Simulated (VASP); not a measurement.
Input of a VASP 6.6.1 run:

INCAR

```
SYSTEM = TeRu
PREC = Accurate
ENCUT = 520
EDIFF = 1E-7
ISMEAR = 0
SIGMA = 0.05
LREAL = .FALSE.
LASPH = .TRUE.
NELM = 60
ALGO = Normal
ISIF = 2
LWAVE = .FALSE.
LCHARG = .FALSE.
ISPIN = 2
MAGMOM = 1 -1 0 0
LORBIT = 11
LMAXMIX = 4
LDAU = .TRUE.
LDAUTYPE = 2
LDAUL = 2 -1
LDAUU = 2 0
LDAUJ = 0 0
LDAUPRINT = 1
GGA = PS
```

KPOINTS

```
regular mesh
0
G
  5 3 5
  0 0 0
```

POSCAR

```
TeRu
1.0
    1.8975414400      3.2866381900      0.0000000000
   -5.6926243400      3.2866381900      0.0000000000
    0.0000000000      0.0000000000      3.7038128800
Ru Te
2 2
Direct
    0.0000000000      0.0000000000      0.0000000000
    0.5000000000      0.5000000000      0.0000000000
    0.5000000000      0.8333333333      0.5000000000
    0.0000000000      0.3333333333      0.5000000000
```

Potentials or basis: VASP PAW PBE potentials, release 64 (Ru_pv, Te).

Run with:

```bash
$ cat potpaw_PBE.64/Ru_pv/POTCAR potpaw_PBE.64/Te/POTCAR > POTCAR
$ mpirun -np 1 vasp_std > vasp.out
```

Problem. Estimate the net moment.

Solution. 0.00 μB per cell.

Problem. Predict the site moments.

Solution. Ru +0.96, -0.96; Te -0.01, +0.01 μB.

Problem. Predict the pressure.

Solution. -16.1 GPa.

Eigenvalues of the final occupation matrices:
```tsv
site	spin	trace	eigenvalues
site 1 d	1	3.56	0.58 0.63 0.76 0.78 0.82
site 1 d	2	2.61	0.38 0.40 0.48 0.58 0.78
site 2 d	1	2.61	0.38 0.40 0.48 0.58 0.78
site 2 d	2	3.56	0.58 0.63 0.76 0.78 0.82
```

Caveat: the PAW data sets were made with another functional, which shifts forces and pressure a little; the U is typed as a test and isn't derived for this compound. The run has no spin-orbit coupling, so splittings on Te are missing.

The PBEsol+U single point behind this (4 atoms in its input) took 74 s of wall time on one MPI rank of Intel Xeon Platinum 8488C (Sapphire Rapids). The host was shared, so the time is rough.
